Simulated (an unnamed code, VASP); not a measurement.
## TaIn4: VASP beside the unnamed code

The input INCAR:

```
ALGO     = Fast           # electronic algorithm
EDIFF    = 1E-7           # SCF threshold, eV
EDIFFG   = -0.08          # ionic threshold
ENCUT    = 600            # plane-wave cutoff, eV
GGA      = PE             # functional
IBRION   = 2              # ionic algorithm
ISIF     = 3              # what is computed and relaxed
ISMEAR   = 0              # smearing method
LASPH    = T              # aspherical terms in the spheres
LCHARG   = F              # write CHGCAR
LREAL    = F              # projectors in reciprocal space
LWAVE    = F              # write WAVECAR
NELM     = 80             # most SCF steps
NSW      = 36             # ionic steps
PREC     = Accurate       # precision mode
SIGMA    = 0.2            # smearing width, eV
```

The input KPOINTS:

```
k-points
0
Gamma
  4 4 4
```

Contents of POSCAR:

```
TaIn4
1.0
   -3.0450000000      3.0450000000      3.0450000000
    3.0450000000     -3.0450000000      3.0450000000
    3.0450000000      3.0450000000     -3.0450000000
Ta In
1 4
Direct
    0.0000000000      0.0000000000      0.0000000000
    0.0000000000      0.5000000000      0.0000000000
    0.5000000000      0.0000000000      0.0000000000
    0.0000000000      0.0000000000      0.5000000000
    0.5000000000      0.5000000000      0.5000000000
```

Input for the unnamed code:

```yaml
crystal:
  lattice:
    - [-3.045, 3.045, 3.045]
    - [3.045, -3.045, 3.045]
    - [3.045, 3.045, -3.045]
  atoms:
    - { symbol: Ta, position: [0.0, 0.0, 0.0] }
    - { symbol: In, position: [0.0, 0.5, 0.0] }
    - { symbol: In, position: [0.5, 0.0, 0.0] }
    - { symbol: In, position: [0.0, 0.0, 0.5] }
    - { symbol: In, position: [0.5, 0.5, 0.5] }
basis:
  ecutwfc: 420
kpoints:
  mp_grid: { grid: [4, 4, 4] }
hamiltonian:
  xc: pbe
scf:
  occupations: { method: gaussian, width: 0.2 }
  lower_state_search: "off"
output:
  forces: true
  stress: true
  eigenvalues: true
relax:
  adjacent_minimum: "off"
  f_tol: 0.08
  max_steps: 16
  cell: { stress_tol: 0.8 }
```

Alike in both runs: task relaxation of cell and atoms; functional PBE; k mesh 4 × 4 × 4; occupations gaussian, width 0.2 eV; no spin polarisation.

```csv
,VASP,unnamed code
version,VASP 6.6.1,unnamed code
potentials or method,"VASP PAW PBE potentials, release 64 (Ta_pv, In_d)","scalar-relativistic, plane waves, PAW"
plane-wave cutoff (eV),600,420
valence electrons in the cell,63,65
```

|  | VASP | unnamed code | unnamed code less VASP |
| --- | --- | --- | --- |
| gap on the k mesh at the Fermi level, each at its own relaxed structure (eV) | none | none | - |
| relaxed volume (Å³/atom) | 28.35 | 28.33 | -0.014 |
| relaxed cell length with the largest relative difference (Å) | 5.689 | 5.688 | -0.0009 |
| energy change over the relaxation (meV/atom) | -318 | -318 | -0.5 |

A gap of «none» marks a metal or a gap that the smearing closes. The two sets of potentials don't hold the same shells in valence.

Caveats: the k mesh is coarse (spacing up to 0.36 Å⁻¹), so the values aren't converged; the volume moved by over 15 % (VASP). Spin-orbit coupling is left out, which matters for the levels of Ta.

Run times:

|  | VASP | unnamed code |
| --- | --- | --- |
| wall time | not given | 12 s |
| run on | 1 core | 1 thread |
| processor | Intel Xeon 6975P-C | Arm Neoverse V2 |
| launch command | `mpirun -np 1 vasp_std > vasp.out` | `dft run input.yaml --threads 1 --pin off --max-ram 2560MiB --backend cpu --events-out ev --progress --plain --runs-dir out` |

Each run was timed once on a host shared with other jobs, which can slow it. The unnamed code's time covers its whole relaxation, of 5 steps. The unnamed code was a development build. These times show the scale of the cost.
